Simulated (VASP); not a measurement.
# MgBe18 in VASP: a series of runs, part 2 of 2

VASP 6.6.1. Earlier steps stand in the parts before.

## (4) Single point, PBE

Contents of INCAR:

```
SYSTEM = MgBe18
PREC = Accurate
ENCUT = 520
EDIFF = 1E-6
ISMEAR = 0
SIGMA = 0.1
LREAL = Auto
LASPH = .TRUE.
NELM = 80
ALGO = Normal
ISIF = 2
LWAVE = .FALSE.
LCHARG = .TRUE.
GGA = PE
LELF = .TRUE.
LVHAR = .TRUE.
NBANDS = 34
```

Contents of KPOINTS:

```
regular mesh
0
G
  4 3 1
  0 0 0
```

Contents of POSCAR:

```
MgBe18
1.0
    4.5800000000      0.0000000000      0.0000000000
    3.4350000000      5.9495950000      0.0000000000
    0.0000000000      0.0000000000     16.5884300000
Be Mg
18 1
Direct
    0.0000000000      0.0000000000      0.0602829804
    0.5000000000      0.0000000000      0.0602829804
    0.0000000420      0.3333332773      0.0602829804
    0.5000000420      0.3333332773      0.0602829804
   -0.0000000420      0.6666667227      0.0602829804
    0.4999999580      0.6666667227      0.0602829804
   -0.1662476947      0.2253876104      0.1700021642
    0.3319583255      0.2169292196      0.1698296343
   -0.1613124393      0.5521644751      0.1714749377
    0.3260026523      0.5654811798      0.1691949148
   -0.1718197319      0.8899383908      0.1694754718
    0.3406244074      0.8879389269      0.1704142586
    0.0058465926     -0.0081005514      0.2752362339
    0.4983709863     -0.0007575306      0.2812711028
   -0.0018058624      0.3323207714      0.2825431340
    0.4800776881      0.3438501276      0.2703259440
   -0.0075922347      0.6696376812      0.2816937468
    0.5009132179      0.6624897997      0.2816703570
    0.6987702185      0.1951779911      0.3998348246
```

Run with:

```
> cat potpaw_PBE.64/Be/POTCAR potpaw_PBE.64/Mg/POTCAR > POTCAR
> mpirun -np 1 vasp_std > vasp.out
```

Wall time 5.5 min (1 thread of Intel Xeon 8259CL, shared host); peak memory 0.53 GiB.

The run converged. Its results:

```
Free energy            : -63.1676 eV
Largest force          : 0.079 eV/Å
Band gap on the k mesh : zero (bands 19 and 20 overlap by 0.70 eV)
```

Forces on the atoms (eV/Å):
```
Be  -0.007 -0.009 -0.015
Be   0.012  0.023 -0.003
Be   0.050 -0.021  0.017
Be  -0.065  0.043 -0.012
Be  -0.036  0.022 -0.007
Be   0.046 -0.031 -0.006
Be   0.000  0.001  0.000
Be   0.003  0.003 -0.001
Be   0.000  0.003  0.000
Be   0.000 -0.002 -0.003
Be   0.001 -0.004 -0.003
Be  -0.003  0.001 -0.005
Be   0.000  0.001  0.000
Be   0.000 -0.002  0.000
Be  -0.001  0.000  0.008
Be   0.002 -0.001  0.014
Be   0.001  0.000  0.009
Be   0.000  0.004  0.004
Mg  -0.005 -0.030  0.003
```

Levels at points of the mesh, in eV from the Fermi level:
```csv
k point,band 16,band 17,band 18,band 19,band 20,band 21,band 22,band 23
"(0.00, 0.00, 0.00)",-1.39,-1.22,-0.31,-0.25,-0.20,1.23,1.60,2.44
"(0.50, 0.00, 0.00)",-0.68,-0.44,-0.22,-0.13,0.13,0.63,0.72,1.29
```

Caveat: the k points lie up to 0.38 Å⁻¹ apart, too coarse for converged energies and pressures of a metal; there is no dipole correction, which matters where the two faces differ.

## (5) Single point, PBE

Contents of INCAR:

```
ALGO     = Normal         # electronic algorithm
EDIFF    = 1E-6           # SCF threshold, eV
ENCUT    = 520            # plane-wave cutoff, eV
GGA      = PE             # functional
ISIF     = 2              # what is computed and relaxed
ISMEAR   = 0              # smearing method
LASPH    = True           # aspherical terms in the spheres
LCHARG   = False          # write CHGCAR
LREAL    = Auto         
LWAVE    = False          # write WAVECAR
NBANDS   = 34             # bands
NELM     = 80             # most SCF steps
PREC     = Accurate       # precision mode
SIGMA    = 0.1            # smearing width, eV
```

Contents of KPOINTS:

```
k-points
0
Gamma
  4 3 1
```

Contents of POSCAR:

```
MgBe18
1.0
    4.5800000000      0.0000000000      0.0000000000
    3.4350000000      5.9495950000      0.0000000000
    0.0000000000      0.0000000000     16.5884300000
Be Mg
18 1
Direct
    0.0000000000      0.0000000000      0.0602829804
    0.5000000000      0.0000000000      0.0602829804
    0.0000000420      0.3333332773      0.0602829804
    0.5000000420      0.3333332773      0.0602829804
   -0.0000000420      0.6666667227      0.0602829804
    0.4999999580      0.6666667227      0.0602829804
   -0.1655797474      0.2241290374      0.1697486139
    0.3315483812      0.2163567436      0.1691945531
   -0.1619405974      0.5530433584      0.1711591754
    0.3263552415      0.5655216868      0.1690130410
   -0.1718102258      0.8910584670      0.1701865095
    0.3394569569      0.8881962554      0.1712913760
    0.0021218903     -0.0056556791      0.2778804263
    0.4984151049      0.0012153768      0.2828355064
    0.0001083466      0.3329714039      0.2798645803
    0.4800623359      0.3409314416      0.2690590369
   -0.0071822165      0.6692598404      0.2814251258
    0.5009265566      0.6618181574      0.2820951712
    0.7035780343      0.2498022134      0.4001825971
```

Run with:

```
> cat potpaw_PBE.64/Be/POTCAR potpaw_PBE.64/Mg/POTCAR > POTCAR
> mpirun -np 1 vasp_std > vasp.out
```

It took 5.8 min on 1 thread of Intel Xeon 8259CL, shared host; peak memory 0.53 GiB.

The run converged. Its results:

| Item | Value |
| --- | --- |
| Free energy | -63.1531 eV |
| Largest force | 0.085 eV/Å |
| Band gap on the k mesh | zero (bands 19 and 20 overlap by 0.70 eV) |

Forces on the atoms (eV/Å):
```
Be  -0.001 -0.036  0.002
Be   0.007  0.000  0.006
Be   0.038 -0.007  0.001
Be  -0.067  0.050 -0.013
Be  -0.034  0.035  0.003
Be   0.047 -0.014 -0.018
Be   0.000  0.003  0.001
Be   0.003  0.001 -0.002
Be   0.001  0.004  0.000
Be   0.000 -0.001 -0.003
Be   0.001 -0.005 -0.003
Be  -0.001  0.002 -0.007
Be   0.002 -0.001 -0.003
Be   0.001 -0.002 -0.001
Be   0.000  0.002  0.008
Be   0.003  0.003  0.012
Be   0.003  0.000  0.010
Be  -0.001  0.004  0.003
Mg  -0.003 -0.039  0.005
```

Levels at points of the mesh, in eV from the Fermi level:
```tsv
k point	band 15	band 16	band 17	band 18	band 19	band 20	band 21	band 22	band 23	band 24
(0.00, 0.00, 0.00)	-1.82	-1.36	-1.23	-0.29	-0.26	-0.20	1.23	1.59	2.41	2.91
(0.50, 0.00, 0.00)	-0.77	-0.69	-0.45	-0.22	-0.11	0.13	0.64	0.73	1.29	2.08
```

Caveat: the k points lie up to 0.38 Å⁻¹ apart, too coarse for converged energies and pressures of a metal; there is no dipole correction, which matters where the two faces differ.

## (6) The runs side by side

| cell | gap on the mesh (eV) | largest force (eV/Å) |
| --- | --- | --- |
| as given, atomic positions A | none | 0.07 |
| as given, atomic positions B | none | 0.08 |
| as given, atomic positions C | none | 0.08 |

Alike in all rows: task single point; level PBE; potentials or basis VASP PAW PBE potentials, release 64 (Be, Mg); no spin polarisation; k mesh 4 × 3 × 1; cutoff (eV) 520; smearing gaussian 0.1 eV.

Caveats: all runs use coarse meshes; there is no dipole correction, which matters where the two faces differ.

Total energies depend on the potentials used, so only differences within one code and one set of settings carry meaning.
